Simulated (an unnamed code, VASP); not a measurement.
# SnF2 (1T-SnF2 monolayer) in two plane-wave programs, part 2 of 2

Aim: how closely do two programs agree when they are given the same cell, functional and k mesh? The structure shown is the end of the unnamed-code relaxation below.

VASP 6.6.1 and the unnamed code.

So far: Starting point; the unnamed code: relaxation, RPBE with D3(BJ).

**3. VASP: single point, RPBE with D3(BJ)**

Level of this step: RPBE with D3(BJ); plane waves and PAW (F, Sn_d) (VASP).

The same cell, functional, mesh and smearing now go to VASP, with its own data sets.

Lines of VASP's logs that name or quote its potential files are left out.

File INCAR:

```
SYSTEM = SnF2
PREC = Accurate
ENCUT = 520
EDIFF = 1E-06
NELM = 120
ISMEAR = -1
SIGMA = 0.05
LREAL = .FALSE.
ALGO = Normal
GGA = RP
IVDW = 12
NBANDS = 20
LORBIT = 11
LWAVE = .FALSE.
LCHARG = .FALSE.
ISIF = 2
LDIPOL = .TRUE.
IDIPOL = 3
DIPOL = 0.5 0.5 0.358
LVHAR = .TRUE.
LASPH = .TRUE.
GGA_COMPAT = .FALSE.
EFERMI = MIDGAP
NELMDL = -8
```

File POSCAR:

```
SnF2
1.0
    3.7577731082      0.0000000000      0.0000000000
   -1.8788865541      3.2543269734      0.0000000000
    0.0000000000      0.0000000000     28.3499274562
F Sn
2 1
Direct
    0.6666666667      0.3333333333      0.3191033826
    0.3333333333      0.6666666667      0.3960647165
    0.0000000000      0.0000000000      0.3575840496
```

File KPOINTS:

```
Automatic mesh
0
Gamma
12 12 1
0 0 0
```

Potentials, in the order of the species: F and Sn_d (PBE family, release 64).

Run with:

```console
$ mpirun -np 1 vasp_std
```

Numbers of over 12 decimals in the logs are rounded to 6 here.

What it wrote:

```text
[banner, memory and clock lines left out]
running    1 mpi-ranks, on    1 nodes
 distrk:  each k-point on    1 cores,    1 groups
 distr:  one band on    1 cores,    1 groups

 POSCAR found type information on POSCAR F Sn
 POSCAR found :  2 types and       3 ions
|                                                                             |
|               ----> ADVICE to this user running VASP <----                  |
|                                                                             |
|     You enforced a specific xc type in the INCAR file but a different       |
|     [... a line on the potential file left out ...]
|     I HOPE YOU KNOW WHAT YOU ARE DOING!                                     |
|                                                                             |

 LDA part: xc-table for (Slater+PW92), standard interpolation
 POSCAR, INCAR and KPOINTS ok, starting setup
 FFT: planning ... GRIDC
 FFT: planning ... GRID_SOFT
 FFT: planning ... GRID
 WAVECAR not read
 entering main loop
       N       E                     dE             d eps       ncg     rms          rms(c)
DAV:   1     0.259398920269E+03    0.25940E+03   -0.11835E+04   920   0.108E+03
DAV:   2     0.257442569961E+02   -0.23365E+03   -0.22589E+03  1096   0.264E+02
DAV:   3    -0.137627109657E+02   -0.39507E+02   -0.39071E+02   892   0.129E+02
DAV:   4    -0.149431270893E+02   -0.11804E+01   -0.11783E+01   932   0.286E+01
DAV:   5    -0.149691601890E+02   -0.26033E-01   -0.26031E-01   872   0.423E+00
DAV:   6    -0.149702002878E+02   -0.10401E-02   -0.10401E-02   948   0.953E-01
DAV:   7    -0.149702576394E+02   -0.57352E-04   -0.57351E-04  1032   0.194E-01
DAV:   8    -0.149702592571E+02   -0.16177E-05   -0.16176E-05   940   0.251E-02    0.813E+00
DAV:   9    -0.129868360961E+02    0.19834E+01   -0.10832E+01  1140   0.239E+01    0.307E+00
DAV:  10    -0.129768182236E+02    0.10018E-01   -0.39697E-01   796   0.401E+00    0.173E+00
DAV:  11    -0.129675709775E+02    0.92472E-02   -0.59496E-02   848   0.250E+00    0.509E-01
DAV:  12    -0.129712715108E+02   -0.37005E-02   -0.17135E-02   856   0.136E+00    0.125E-01
DAV:  13    -0.129731283825E+02   -0.18569E-02   -0.35223E-03   792   0.417E-01    0.313E-02
DAV:  14    -0.129732353670E+02   -0.10698E-03   -0.20536E-04  1060   0.106E-01    0.199E-02
DAV:  15    -0.129733252867E+02   -0.89920E-04   -0.25621E-05   816   0.710E-02    0.720E-03
DAV:  16    -0.129733758843E+02   -0.50598E-04   -0.62742E-06   928   0.208E-02    0.225E-03
DAV:  17    -0.129734420689E+02   -0.66185E-04   -0.34476E-06   848   0.197E-02    0.192E-03
DAV:  18    -0.129734717072E+02   -0.29638E-04   -0.17490E-06   756   0.186E-02    0.245E-03
DAV:  19    -0.129734917001E+02   -0.19993E-04   -0.25980E-06   708   0.925E-03    0.524E-04
DAV:  20    -0.129734948172E+02   -0.31171E-05   -0.79310E-08   836   0.214E-03    0.424E-04
DAV:  21    -0.129734984477E+02   -0.36305E-05   -0.96196E-08   736   0.229E-03    0.188E-04
DAV:  22    -0.129735002589E+02   -0.18112E-05   -0.27665E-08   792   0.126E-03    0.169E-04
DAV:  23    -0.129735016839E+02   -0.14249E-05   -0.28842E-08   680   0.814E-04    0.948E-05
DAV:  24    -0.129735020165E+02   -0.33260E-06   -0.23872E-09   644   0.419E-04
   1 F= -.14152389E+02 E0= -.14152389E+02  d E =-.483322E-11
```

Parts of OUTCAR (step 3):

```text
ion  position               nearest neighbor table
   1  0.667  0.333  0.319-   3 2.43   3 2.43   3 2.43
   2  0.333  0.667  0.396-   3 2.43   3 2.43   3 2.43
   3  0.000  0.000  0.358-   2 2.43   2 2.43   2 2.43   1 2.43   1 2.43   1 2.43

  LATTYP: Found a hexagonal cell.
 ALAT       =     3.7577731082
 C/A-ratio  =     7.5443425241

 Subroutine GETGRP returns: Found 12 space group operations
 (whereof  6 operations were pure point group operations)

The static configuration has the point symmetry C_3v.
 The point group associated with its full space group is D_3d.

 Found     19 irreducible k-points:

   k-points           NKPTS =     19   k-points in BZ     NKDIM =     19   number of bands    NBANDS=     20

   dimension x,y,z NGX =    28 NGY =   28 NGZ =  216
   dimension x,y,z NGXF=    56 NGYF=   56 NGZF=  432

   ENCUT  =  520.0 eV  38.22 Ry    6.18 a.u.   6.99  6.99 52.71*2*pi/ulx,y,z

   NELECT =      28.0000    total number of electrons

 k-points in reciprocal lattice and weights: Automatic mesh
   0.00000000  0.00000000  0.00000000       0.007
   0.08333333 -0.00000000  0.00000000       0.042
   0.16666667  0.00000000  0.00000000       0.042
   0.25000000  0.00000000  0.00000000       0.042
   0.33333333  0.00000000  0.00000000       0.042
   0.41666667  0.00000000  0.00000000       0.042
   0.50000000  0.00000000  0.00000000       0.021
   0.08333333  0.08333333  0.00000000       0.042
   0.16666667  0.08333333  0.00000000       0.083
[...]
0.33333333  0.25000000  0.00000000       0.083
   0.33333333  0.33333333  0.00000000       0.014

 dipolmoment           0.000000      0.000000      0.000001 electrons x Angstroem

 average (electrostatic) potential at core
       1 -83.4840       2 -83.4840       3-111.1104

 E-fermi :  -3.5566

 k-point     1 :       0.0000    0.0000    0.0000
  band No.  band energies     occupation
    ...
     10      -8.4568      2.00000
     11      -8.4024      2.00000
     12      -8.4024      2.00000
     13      -7.9589      2.00000
     14      -6.7421      2.00000
     15      -2.3541      0.00000
     16       0.9353      0.00000
     17       1.2737      0.00000
     18       1.4712      0.00000
     19       1.8799      0.00000
    ...

 k-point     2 :       0.0833   -0.0000    0.0000
  band No.  band energies     occupation
    ...
     10      -8.5728      2.00000
     11      -8.3696      2.00000
     12      -8.3198      2.00000
     13      -7.9381      2.00000
     14      -6.6007      2.00000
     15      -2.2215      0.00000
     16       0.9628      0.00000
     17       1.3699      0.00000
     18       1.5456      0.00000
     19       1.7169      0.00000
    ...

 k-point     3 :       0.1667    0.0000    0.0000
  band No.  band energies     occupation
    ...
     10      -8.7341      2.00000
     11      -8.3770      2.00000
     12      -8.2485      2.00000
     13      -7.9115      2.00000
     14      -6.2493      2.00000
     15      -1.8655      0.00000
     16       0.7117      0.00000
     17       1.5091      0.00000
     18       1.6561      0.00000
     19       1.8775      0.00000
    ...

 Edisp (eV)   -1.17889

  Total      -0.00456    -0.00456    -0.07866     0.00000    -0.00000     0.00000
  in kB      -0.02108    -0.02108    -0.36351     0.00000    -0.00000     0.00000
  external pressure =       -0.14 kB  Pullay stress =        0.00 kB

  energy-cutoff  :      520.00
  volume of cell :      346.69
      direct lattice vectors                 reciprocal lattice vectors
     3.757773108  0.000000000  0.000000000     0.266115056  0.153641599  0.000000000
    -1.878886554  3.254326973  0.000000000     0.000000000  0.307283198  0.000000000
     0.000000000  0.000000000 28.349927456     0.000000000  0.000000000  0.035273459

 POSITION                                       TOTAL-FORCE (eV/Angst)
 -----------------------------------------------------------------------------------
      1.87889      1.08478      9.04656         0.000000     -0.000000     -0.009080
     -0.00000      2.16955     11.22841        -0.000000      0.000000      0.009080
      0.00000      0.00000     10.13748         0.000000      0.000000     -0.000000
 -----------------------------------------------------------------------------------
    total drift:                                0.000000     -0.000000     -0.000047

  FREE ENERGIE OF THE ION-ELECTRON SYSTEM (eV)
  ---------------------------------------------------
  free  energy   TOTEN  =       -14.1523893867 eV

  energy  without entropy=      -14.1523893867  energy(sigma->0) =      -14.15238939

 vacuum level on the upper side and lower side of the slab         1.400         1.400

 total charge
# of ion       s       p       d       tot
------------------------------------------
    1        1.750   4.319   0.000   6.070
    2        1.750   4.319   0.000   6.070
    3        1.513   0.382  10.015  11.910
--------------------------------------------------
tot          5.013   9.021  10.015  24.049

[... 3 further parts left out ...]
```

The gap is read on the k-mesh alone, so it is an upper bound where the band edges lie off the mesh. The PAW data sets were made with PBE, which is usual practice but a small mismatch for other functionals.

**4. Side by side**

Known differences besides the potentials themselves: the unnamed code cuts the interaction across the vacuum, VASP repeats the sheet with a dipole correction (LDIPOL); the cutoff is 420 eV in the unnamed code and 520 eV in VASP; the unnamed code makes its cores anew for this functional, VASP keeps those of its PBE data sets. Total energies have different zeros and are not compared.

The two programs side by side:

```
              quantity  unnamed  VASP  difference
gap on the k mesh (eV)   2.409  2.405      +0.004
```

The largest component of a force difference here is 11 meV/Å. A gap on the mesh is an upper bound, since the band edges may lie between its points. Where the cell holds vacuum, a pressure given here is an average over it and none of the material.

**5. Summary of results**

| Quantity | Value |
| --- | --- |
| difference in gap on the k mesh (single point, RPBE with D3(BJ)) | 0.0039 eV |

**Reading.** The difference in gap on the k mesh is 0.0039 eV (single point, RPBE with D3(BJ)), within the 0.08 eV picked in this series as the mark of a large difference. How closely two codes agree says nothing of how well the functional describes the real material.

[Lines on the potential files, build, host, timing and source positions are cut from VASP's logs without a mark.]

[Logs are printed without paths, hosts, clocks, repeated set-up lines and the standing remarks that a program may print on its own settings, such as how far it seeks lower states.]

[Hosts, paths, dates, database ids (printed as entryN), source tags and the programs' standing remarks are cut or masked in the printed files.]

[VASP runs that did not converge can be left out without a line of their own.]
